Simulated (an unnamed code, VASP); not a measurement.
# Two plane-wave programs on MgC

File INCAR:

```
SYSTEM = MgC
  PREC = Accurate
  ENCUT = 600
  EDIFF = 1E-6
  ISMEAR = 0
  SIGMA = 0.1
  LREAL = .FALSE.
  LASPH = .TRUE.
  NELM = 100
  ALGO = Normal
  ISIF = 3
  LWAVE = .FALSE.
  LCHARG = .FALSE.
  GGA = PE
  IBRION = 2
  NSW = 90
  EDIFFG = -0.04
```

File KPOINTS:

```
regular mesh
0
G
  4 6 4
  0 0 0
```

File POSCAR:

```
MgC
1.0
    4.7356152800      0.0000000000      0.0000000000
    0.0000000000      3.1382070800      0.0000000000
    0.0000000000      0.0000000000      4.7464935800
Mg C
2 2
Direct
    0.7500000000      0.5000000000      0.2541110000
    0.2500000000      0.5000000000      0.7458890000
    0.2500000000      0.0000000000      0.2395320000
    0.7500000000      0.0000000000      0.7604680000
```

Input for the unnamed code:

```yaml
crystal:
  lattice:
    - [4.73561528, 0.0, 0.0]
    - [0.0, 3.13820708, 0.0]
    - [0.0, 0.0, 4.74649358]
  atoms:
    - { symbol: Mg, position: [0.75, 0.5, 0.254111] }
    - { symbol: Mg, position: [0.25, 0.5, 0.745889] }
    - { symbol: C, position: [0.25, 0.0, 0.239532] }
    - { symbol: C, position: [0.75, 0.0, 0.760468] }
basis:
  ecutwfc: 420
kpoints:
  mp_grid: { grid: [4, 6, 4] }
hamiltonian:
  xc: pbe
scf:
  occupations: { method: gaussian, width: 0.1 }
  lower_state_search: "off"
output:
  forces: true
  stress: true
  eigenvalues: true
relax:
  adjacent_minimum: "off"
  f_tol: 0.04
  max_steps: 70
  cell: { stress_tol: 0.4 }
```

Change from the starting cell: species swapped into the ZrRh type (Pmma, No. 51).

Alike in both runs: task relaxation of cell and atoms; functional PBE; k mesh 4 × 6 × 4; occupations gaussian, width 0.1 eV; no spin polarisation.

|  | VASP | unnamed code |
| --- | --- | --- |
| version | VASP 6.6.1 | unnamed code |
| potentials or method | VASP PAW PBE potentials, release 64 (Mg, C) | scalar-relativistic, plane waves, PAW |
| plane-wave cutoff (eV) | 600 | 420 |
| valence electrons in the cell | 12 | 28 |

The unnamed code gave:

| Item | Value |
| --- | --- |
| gap on the k mesh at the Fermi level, each at its own relaxed structure (eV) | none |
| relaxed volume (Å³/atom) | 10.99 |
| relaxed cell length with the largest relative difference (Å) | 2.927 |
| energy change over the relaxation (meV/atom) | -636 |

Problem. Which values does VASP return?

Solution. gap on the k mesh at the Fermi level, each at its own relaxed structure (eV): none; relaxed volume (Å³/atom): 10.96; relaxed cell length with the largest relative difference (Å): 2.919; energy change over the relaxation (meV/atom): -649.

A gap of «none» marks a metal or a gap that the smearing closes. The two sets of potentials don't hold the same shells in valence.

Caveats: the volume moved by over 15 % (VASP).

Cost of the runs:

|  | unnamed code | VASP |
| --- | --- | --- |
| wall time | 35 s | not given |
| run on | 1 thread | 1 core |
| processor | Intel Xeon Platinum 8259CL (Skylake/Cascade Lake) | Intel Xeon 6975P-C (Granite Rapids) |
| launch command | `dft run input.yaml --threads 1 --pin off --max-ram 2048MiB --backend cpu --events-out ev --progress --plain --runs-dir out` | `mpirun -np 1 vasp_std > vasp.out` |

Each time is that of a single run on a host shared with other jobs, which can slow it. The unnamed code's time covers its whole relaxation, of 15 steps. The unnamed code was a development build. These times show the scale of the cost.
